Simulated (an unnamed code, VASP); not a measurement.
# CuF in two plane-wave programs

Aim: how closely do two programs agree when they are given the same cell, functional and k mesh? The cell is generated by rule, not measured, and may not be a known phase. The cell is taken from a series of runs on this material, whose earlier steps may have relaxed, scaled, displaced or heated it; both programs get it as it stands.

Program: the unnamed code. Level of theory: plane waves, with VASP 6.6.1 beside it; r2SCAN. Results are calculated unless marked as measured.

The structure was built from a prototype and need not be the compound's stable phase.

**1. The starting structure**

The structure is orthorhombic, space group Pmma (No. 51). The conventional cell has a = 5.477 Å, b = 2.738 Å, c = 2.738 Å, α = 90.00°, β = 90.00°, γ = 90.00°. Cu has 8 F at 2.33 to 2.42 Å nearest. Nearest to F lie 8 Cu at 2.33 to 2.42 Å. Farther neighbours and most contacts between anions are not listed.

Coordinates:

```xyz
4
Lattice="2.7385 0.0000 0.0000 0.0000 2.7385 0.0000 0.0000 0.0000 5.4769" Properties=species:S:1:pos:R:3 pbc="T T T"
Cu    0.0000    0.0000    0.0000
Cu    0.0000    0.0000    2.7385
F     1.3692    1.2892    1.3692
F     1.3692    1.4492    4.1077
```

**2. VASP: single point, r2SCAN**

With cell and atoms fixed, the geometry can't cause a difference; cores, projectors, grids and the points listed under the comparison can.

Lines of VASP's logs that name or quote its potential files are left out.

File INCAR:

```
SYSTEM = CuF
PREC = Accurate
ENCUT = 660
EDIFF = 1E-06
NELM = 120
ISMEAR = 1
SIGMA = 0.15
LREAL = .FALSE.
ALGO = Normal
METAGGA = R2SCAN
LASPH = .TRUE.
NBANDS = 24
LORBIT = 11
LWAVE = .FALSE.
LCHARG = .FALSE.
ISIF = 2
GGA_COMPAT = .FALSE.
LMIXTAU = .TRUE.
KPAR = 2
```

File POSCAR:

```
CuF
1.0
    2.7384665451      0.0000000000      0.0000000000
    0.0000000000      2.7384665451      0.0000000000
    0.0000000000      0.0000000000      5.4769330902
Cu F
2 2
Direct
    0.0000000000      0.0000000000      0.0000000000
    0.0000000000      0.0000000000      0.5000000000
    0.5000000000      0.4707865703      0.2500000000
    0.5000000000      0.5292134297      0.7500000000
```

File KPOINTS:

```
Automatic mesh
0
Gamma
14 14 8
0 0 0
```

The projector-augmented-wave data sets are Cu and F (PBE family, release 64).

Command:

```console
> mpirun -np 2 vasp_std
```

Numbers of over 12 decimals in the logs are rounded to 6 here.

What it wrote:

```text
[banner, memory and clock lines left out]
running    2 mpi-ranks, on    1 nodes
 distrk:  each k-point on    1 cores,    2 groups
 distr:  one band on    1 cores,    1 groups

 POSCAR found type information on POSCAR CuF
 POSCAR found :  2 types and       4 ions
|                                                                             |
|               ----> ADVICE to this user running VASP <----                  |
|                                                                             |
|     You enforced a specific xc type in the INCAR file but a different       |
|     [... a line on the potential file left out ...]
|     I HOPE YOU KNOW WHAT YOU ARE DOING!                                     |
|                                                                             |

 LDA part: xc-table for (None), standard interpolation
 POSCAR, INCAR and KPOINTS ok, starting setup
 FFT: planning ... GRIDC
 FFT: planning ... GRID_SOFT
 FFT: planning ... GRID
 WAVECAR not read
 entering main loop
       N       E                     dE             d eps       ncg     rms          rms(c)
DAV:   1     0.349234791834E+03    0.34923E+03   -0.21629E+04 16480   0.293E+03
DAV:   2     0.506426223253E+01   -0.34417E+03   -0.32508E+03 15744   0.493E+02
DAV:   3    -0.400160123431E+02   -0.45080E+02   -0.43478E+02 19672   0.196E+02
DAV:   4    -0.412168181121E+02   -0.12008E+01   -0.11979E+01 18296   0.334E+01
DAV:   5    -0.412317345597E+02   -0.14916E-01   -0.14915E-01 19920   0.332E+00    0.907E+00
DAV:   6    -0.352070402514E+02    0.60247E+01   -0.19112E+01 20472   0.901E+01    0.845E+00
DAV:   7    -0.304118375028E+02    0.47952E+01   -0.35600E+00 20448   0.514E+01    0.311E+00
DAV:   8    -0.313089664954E+02   -0.89713E+00   -0.12347E+00 20760   0.224E+01    0.795E-01
DAV:   9    -0.311673235320E+02    0.14164E+00   -0.30186E-01 17656   0.782E+00    0.104E+00
DAV:  10    -0.315068552560E+02   -0.33953E+00   -0.37739E-01 20272   0.960E+00    0.670E-01
DAV:  11    -0.315064285632E+02    0.42669E-03   -0.88349E-03 20672   0.107E+00    0.525E-01
DAV:  12    -0.315094441110E+02   -0.30155E-02   -0.86016E-03 21600   0.153E+00    0.241E-01
DAV:  13    -0.315088626178E+02    0.58149E-03   -0.19584E-03 22816   0.546E-01    0.160E-01
DAV:  14    -0.315087636338E+02    0.98984E-04   -0.20114E-04 21168   0.254E-01    0.120E-01
DAV:  15    -0.315086456369E+02    0.11800E-03   -0.10071E-03 20384   0.479E-01    0.351E-02
DAV:  16    -0.315086659542E+02   -0.20317E-04   -0.33829E-05 17432   0.778E-02    0.308E-02
DAV:  17    -0.315086610201E+02    0.49342E-05   -0.35019E-05 23528   0.944E-02    0.746E-03
DAV:  18    -0.315086589818E+02    0.20383E-05   -0.51190E-06 17160   0.325E-02    0.320E-03
DAV:  19    -0.315086592411E+02   -0.25933E-06   -0.10462E-06 10552   0.121E-02
   1 F= -.31508659E+02 E0= -.31514237E+02  d E =0.167343E-01
```

From OUTCAR (step 2):

```text
ion  position               nearest neighbor table
   1  0.000  0.000  0.000-   3 2.33   4 2.33   3 2.33   4 2.33   2 2.74   2 2.74
   2  0.000  0.000  0.500-   3 2.33   4 2.33   3 2.33   4 2.33   1 2.74   1 2.74
   3  0.500  0.471  0.250-   1 2.33   2 2.33   1 2.33   2 2.33
   4  0.500  0.529  0.750-   1 2.33   2 2.33   1 2.33   2 2.33

  LATTYP: Found a simple tetragonal cell.
 ALAT       =     2.7384665451
 C/A-ratio  =     2.0000000000

 Subroutine GETGRP returns: Found  8 space group operations
 (whereof  4 operations were pure point group operations)

The static configuration has the point symmetry C_2h.
 The point group associated with its full space group is D_2h.

 Found    320 irreducible k-points:

   k-points           NKPTS =    320   k-points in BZ     NKDIM =    320   number of bands    NBANDS=     24

   dimension x,y,z NGX =    24 NGY =   24 NGZ =   48
   dimension x,y,z NGXF=    48 NGYF=   48 NGZF=   96

   ENCUT  =  660.0 eV  48.51 Ry    6.96 a.u.   5.74  5.74 11.47*2*pi/ulx,y,z

   NELECT =      36.0000    total number of electrons

 k-points in reciprocal lattice and weights: Automatic mesh
   0.00000000  0.00000000  0.00000000       0.001
   0.07142857  0.00000000  0.00000000       0.001
   0.00000000  0.07142857  0.00000000       0.001
   0.14285714  0.00000000  0.00000000       0.001
   0.00000000  0.14285714  0.00000000       0.001
   0.21428571  0.00000000  0.00000000       0.001
   0.00000000  0.21428571  0.00000000       0.001
   0.28571429  0.00000000  0.00000000       0.001
   0.00000000  0.28571429  0.00000000       0.001
[...]
-0.42857143  0.50000000  0.50000000       0.001
   0.50000000  0.50000000  0.50000000       0.001

 average (electrostatic) potential at core
       1 -69.9288       2 -69.9288       3 -79.5248       4 -79.5248

 E-fermi :   4.8770

 k-point     1 :       0.0000    0.0000    0.0000
  band No.  band energies     occupation
    ...
     15       4.4787      2.00113
     16       4.5106      2.00298
     17       4.5307      2.00522
     18       4.6640      2.06206
     19       4.6881      2.07057
     20       9.6033      0.00000
     21      10.1778      0.00000
     22      20.8714      0.00000
     23      20.9188      0.00000
     24      22.1289      0.00000

 k-point     2 :       0.0714    0.0000    0.0000
  band No.  band energies     occupation
    ...
     15       4.4828      2.00128
     16       4.5108      2.00300
     17       4.5121      2.00311
     18       4.6168      2.03416
     19       4.6472      2.05243
     20       9.8293      0.00000
     21      10.1573      0.00000
     22      19.8867      0.00000
     23      20.9641      0.00000
     24      21.4856      0.00000

 k-point     3 :       0.0000    0.0714    0.0000
  band No.  band energies     occupation
    ...
     15       4.4806      2.00120
     16       4.5080      2.00277
     17       4.5168      2.00356
     18       4.5800      2.01706
     19       4.6687      2.06438
     20       9.8293      0.00000
     21      10.1586      0.00000
     22      19.8723      0.00000
     23      20.9262      0.00000
     24      21.4165      0.00000

  Total       -0.0004327      0.0278896      0.0086115      0.0000000      0.0000000      0.0000000
  in kB       -0.0168797      1.0879309      0.3359208      0.0000000      0.0000000      0.0000000
  external PRESSURE =       0.4689907 kB  Pullay stress =       0.0000000 kB

  energy-cutoff  :      660.00
  volume of cell :       41.07
      direct lattice vectors                 reciprocal lattice vectors
     2.738466545  0.000000000  0.000000000     0.365167872  0.000000000  0.000000000
     0.000000000  2.738466545  0.000000000     0.000000000  0.365167872  0.000000000
     0.000000000  0.000000000  5.476933090     0.000000000  0.000000000  0.182583936

 POSITION                                       TOTAL-FORCE (eV/Angst)
 -----------------------------------------------------------------------------------
      0.00000      0.00000      0.00000         0.000000      0.000000      0.000000
      0.00000      0.00000      2.73847         0.000000      0.000000      0.000000
      1.36923      1.28923      1.36923         0.000000     -0.091137      0.000000
      1.36923      1.44923      4.10770         0.000000      0.091137      0.000000
 -----------------------------------------------------------------------------------
    total drift:                                0.000000      0.000000     -0.000000

  FREE ENERGIE OF THE ION-ELECTRON SYSTEM (eV)
  ---------------------------------------------------
  free  energy   TOTEN  =       -31.5086592411 eV

  energy  without entropy=      -31.5253935826  energy(sigma->0) =      -31.51423735

 total charge
# of ion       s       p       d       tot
------------------------------------------
    1        0.199   0.151   9.452   9.802
    2        0.199   0.151   9.452   9.802
    3        1.749   4.318   0.000   6.067
    4        1.749   4.318   0.000   6.067
--------------------------------------------------
tot          3.895   8.939  18.904  31.738

[... 3 further parts left out ...]
```

This run has no spin polarisation, so a moment on Cu, if there is one, isn't seen. Oxides and halides of Cu are often magnetic insulators, and a metal at this level, without U or exact exchange, may be an artefact.

**3. The unnamed code: single point, r2SCAN**

The unnamed code runs on its default PAW (the set named soft_2) files.

The same cell, functional, mesh and smearing now go to the unnamed code, which takes its cutoff from its data sets.

File input.yaml:

```yaml
crystal:
  lattice:
    - [2.7384665451, 0.0, 0.0]
    - [0.0, 2.7384665451, 0.0]
    - [0.0, 0.0, 5.4769330902]
  atoms:
    - { symbol: Cu, position: [0.0, 0.0, 0.0] }
    - { symbol: Cu, position: [0.0, 0.0, 0.5] }
    - { symbol: F, position: [0.5, 0.4707865703, 0.25] }
    - { symbol: F, position: [0.5, 0.5292134297, 0.75] }
kpoints:
  mp_grid: { grid: [14, 14, 8] }
hamiltonian:
  xc: r2scan
scf:
  occupations: { method: methfessel_paxton, width: 0.15 }
output:
  forces: true
  stress: true
  eigenvalues: true
```

Command:

```console
> dft run input.yaml --threads 4 --pin off --max-ram 7168MiB --backend cpu --events-out ev --progress --plain --runs-dir out
```

What it wrote:

```text
Engine: dft, aarch64-unknown-linux-gnu
Pseudopotentials: kind: paw
Pseudopotential: Cu, paw, valence charge 19, recommended cutoff 500 eV (meta_gga), Cu.paw
Pseudopotential: F, paw, valence charge 7, recommended cutoff 500 eV (meta_gga), F.paw
Functional definition: r2SCAN
  parameter k0 = 0.174
  parameter k1 = 0.065
  parameter a1 = 4.9479
  exchange = r2scan_x(k0 = k0, k1 = k1, a1 = a1)
  correlation = r2scan_c
Crystal: 4 atoms, lattice volume = 41.073 Å³
Basis set: ecut = 500 eV, 983 PW (Γ), exchange–correlation on 80×80×160 points (64 copies of the dense FFT grid, shifted against one another)
Bands: 32, of which v1, the nominal top of the filled ones, is band 26 counted from 1 (25 counted from 0)
Symmetry: 8 space group operations
Space group: Pmma (ITA 51), of the structure as read, at distance tolerance 3.5e-5 Å
k-points: 320 of 1568
Non-local potential: Cu, projectors of the file, l = 0: 3, l = 1: 2, l = 2: 3, l = 3: 1
Non-local potential: F, projectors of the file, l = 0: 2, l = 1: 2, l = 2: 1
PAW form: soft (Blöchl's): semilocal exchange-correlation on the pseudo side does not see the compensation charge
PAW frozen core: Cu, regenerated for the run's functional (the file was generated under x = pbe(κ = 0.804, μ = 0.219515), c = pbe(β = 0.066725))
PAW frozen core: F, regenerated for the run's functional (the file was generated under x = pbe(κ = 0.804, μ = 0.219515), c = pbe(β = 0.066725))
PAW one-centre angular grid: Cu, 590 points (default); XC on 160 Gauss nodes
PAW one-centre angular grid: F, 302 points (default); XC on 160 Gauss nodes
Initial density: superposition of atomic densities (neutral atoms: chi_scale 0, normalization atom), corrected by the library's trained network
Initial wavefunctions: pseudopotential atomic-orbital guess
Functional: x = r2scan, c = r2scan; τ floored in thin density (d = 2e-4 eV/Å³)
SCF iter   1: F=—  HF=-14879.830564 eV  |F-HF|=—  |Δ(HF+E_count)|=         —  Δρ=4.43e-2  dr2=4.46e-1  dr2_τ=3.80e-2  ethr=1.77e-3  ⟨swp⟩=4.5  Hψ=34491  notcnv=0  defer=4
preconditioner: auto → Kerker (q_TF=auto, 2.838 Å⁻¹)  [metal: Δε(μ)=0.002 eV  Ē_g=13.829 eV  σ=0.150 eV  W_gap=0.01  n_scr=16 (ndim 8)  ℏωp=34.8 eV  f_vac=0.000  D(μ)=3.03/eV (n_scr^D=38)]
SCF iter   2: F=—  HF=-14879.804295 eV  |F-HF|=—  |Δ(HF+E_count)|=   2.63e-2  S|Δr|=    0.00e0  Δρ=1.31e-2  dr2=3.52e-2  dr2_τ=6.82e-3  ethr=8.58e-4  ⟨swp⟩=2.0  Hψ=17478  notcnv=0  defer=442
SCF iter   3: F=—  HF=-14879.779141 eV  |F-HF|=—  |Δ(HF+E_count)|=   2.52e-2  S|Δr|=    0.00e0  Δρ=1.27e-2  dr2=4.17e-2  dr2_τ=8.23e-4  ethr=6.77e-5  ⟨swp⟩=2.0  Hψ=19545  notcnv=0  defer=442
SCF iter   4: F=—  HF=-14879.771344 eV  |F-HF|=—  |Δ(HF+E_count)|=   7.80e-3  S|Δr|=    0.00e0  Δρ=3.89e-3  dr2=4.65e-3  dr2_τ=2.25e-4  ethr=6.77e-5  ⟨swp⟩=1.0  Hψ=12805  notcnv=0  defer=437
SCF iter   5: F=—  HF=-14879.770815 eV  |F-HF|=—  |Δ(HF+E_count)|=   5.29e-4  S|Δr|=    0.00e0  Δρ=1.12e-3  dr2=2.17e-4  dr2_τ=3.54e-5  ethr=8.94e-6  ⟨swp⟩=2.0  Hψ=13111  notcnv=0  defer=437
SCF iter   6: F=—  HF=-14879.771085 eV  |F-HF|=—  |Δ(HF+E_count)|=   2.70e-4  S|Δr|=    0.00e0  Δρ=4.05e-4  dr2=5.60e-5  dr2_τ=2.48e-6  ethr=4.17e-7  ⟨swp⟩=2.0  Hψ=13215  notcnv=0  defer=437
SCF iter   7: F=—  HF=-14879.771063 eV  |F-HF|=—  |Δ(HF+E_count)|=   2.19e-5  S|Δr|=    0.00e0  Δρ=8.08e-5  dr2=1.09e-6  dr2_τ=2.57e-7  ethr=1.08e-7  ⟨swp⟩=2.8  Hψ=16518  notcnv=0  defer=437
SCF iter   8: F=-14879.771063 eV  HF=-14879.771063 eV  |F-HF|=1.19e-8  |Δ(HF+E_count)|=   3.80e-7  S|Δr|=    0.00e0  Δρ=1.48e-5  dr2=5.38e-8  dr2_τ=4.83e-9  ethr=1.92e-10  ⟨swp⟩=7.0  Hψ=44686  notcnv=0
SCF 1 converged in 8 iterations: F = -14879.771063 eV  dr2 = 5.38e-8
  greatest PAW one-centre occupation: 1.001 electrons in one spin orbital (limit 2), on the Cu atom at site 1 (counted from 0), in its partial waves of l = 1
SCF converged after 8 iterations
Stability not checked: this state was not tested for a lower state beside it, because cold or Methfessel-Paxton smearing, or corrected tetrahedra, fill the levels in a way that the test cannot read (fill_not_monotonic; see scf.lower_state_search)
Free energy (F): -14879.771063 eV
Harris-Foulkes:  -14879.771063 eV  (|F-HF|=1.19e-8)
Internal energy: -14879.788659 eV  (E = F + TS)
E sigma→0 (E₀):  -14879.775462 eV
Entropy (-TS):   0.017596 eV (4.399 meV/atom)
Fermi energy:    11.316293 eV
--- Per-component energies (eV) ---
  E_band       = -897.907118
  E_kinetic    = 1017.301493
  E_local      = -9782.290625  (includes V_loc(G=0)·N_el)
  E_nonlocal   = 987.999370
  E_hartree    = 4259.456318
  E_xc         = -318.955337
  E_vxc        = -468.832622  (∫ρ·V_xc dr)
  E_paw        = -3806.392970  (= ΣΔE_a)
  E_vpaw       = -1203.539106  (= ΣTr[D̂ρ^β])
  E_aug_tail   = 0.002317  (compensation charges beyond the density's cutoff)
  E_vtau       = 32.548542  (kinetic-family band-sum trace: ∫τ·v_τ [+ j·A + Jᵃ·Aᵃ] dr)
  E_ewald      = -7236.244228
  E_core_change = -0.664999  (= ΣΔE_core)
  E_smearing   = 0.017596  (= −TS)
  E_closure    = 0.000000  (closes the sum)
  Σ components = -14879.771063   (vs F -14879.771063, Δ=0.00e0)
--- Forces (eV/Å), atoms counted from 1 ---
  atom   1  Cu    -0.00000000     0.00000000    -0.00000000
  atom   2  Cu    -0.00000000     0.00000000     0.00000000
  atom   3  F      0.00000000    -0.09536148     0.00000000
  atom   4  F      0.00000000     0.09536148     0.00000000
  max |Σ_I F_I| component: 1.26e-29 eV/Å
--- Stress (GPa, compression-positive) ---
        0.138993       0.000000       0.000000
        0.000000       0.270866       0.000000
        0.000000       0.000000       0.175689
  P = ⅓ Tr σ = 0.1952 GPa (1.952 kbar)
--- Band table (eV; the first three rows and the last of 320) ---
  k-point 0: bands = [... 22 lower, 10.9244, 10.9545, 10.9762, 11.1086, 11.1328, 16.0770, 16.6394, 27.3442, ... 2 higher]
  k-point 1: bands = [... 22 lower, 10.9296, 10.9440, 10.9754, 11.1056, 11.1244, 15.1218, 17.6992, 26.5019, ... 2 higher]
  k-point 2: bands = [... 22 lower, 10.9408, 10.9441, 10.9773, 11.1011, 11.1126, 14.0431, 19.0847, 25.0982, ... 2 higher]
  k-point 319: bands = [... 22 lower, 10.9338, 10.9338, 11.3314, 11.3314, 17.3353, 17.3353, 19.7699, 19.7699, ... 2 higher]
```

Elapsed: 11 s, on 4 threads of Arm Neoverse V1, shared host.

Reading the cycles: dr2 is the Hartree energy of the density residual (eV), the measure of convergence; HF is the Harris–Foulkes estimate of the energy, which meets the free energy F at convergence.

The run ends at a pressure of 0.20 GPa, with forces up to 0.095 eV/Å.

**4. Comparison**

Known differences besides the potentials themselves: VASP keeps PBE cores, the unnamed code makes them for the functional; the data sets hold 52 valence electrons in the unnamed code (on its default PAW (the set named soft_2) files) and 36 in VASP; the cutoff is 500 eV in the unnamed code and 660 eV in VASP. Total energies have different zeros and are not compared.

Compared:

```
      quantity  unnamed  VASP  difference
pressure (GPa)    0.20  0.05       +0.15
```

Forces (eV/Å; atoms numbered as in POSCAR):

```
atom       unnamed x, y, z          VASP x, y, z
 Cu1   0.000, 0.000, 0.000   0.000, 0.000, 0.000
 Cu2   0.000, 0.000, 0.000   0.000, 0.000, 0.000
  F3  0.000, -0.095, 0.000  0.000, -0.091, 0.000
  F4   0.000, 0.095, 0.000   0.000, 0.091, 0.000
```

The forces differ by 1.7 meV/Å r.m.s., which is 4.6 % of the r.m.s. force of 0.037 eV/Å (both taken over all components).

**5. What came out**

```json
{
 "r.m.s. force difference (single point, r2SCAN)": "1.7 meV/Å"
}
```

In words: The r.m.s. force difference is 1.7 meV/Å (single point, r2SCAN), within the 12 meV/Å picked in this series as the mark of a large difference. The data sets hold unlike numbers of valence electrons (52 in the unnamed code and 36 in VASP), so part of the differences may come from the potentials. How closely two codes agree says nothing of how well the functional describes the real material.

[Lines on the potential files, build, host, timing and source positions are cut from VASP's logs without a mark.]

[Logs are printed without paths, hosts, clocks, repeated set-up lines and the standing remarks that a program may print on its own settings, such as how far it seeks lower states.]

[Hosts, paths, dates, database ids (printed as entryN), source tags and the programs' standing remarks are cut or masked in the printed files.]

[VASP runs that did not converge can be left out without a line of their own.]
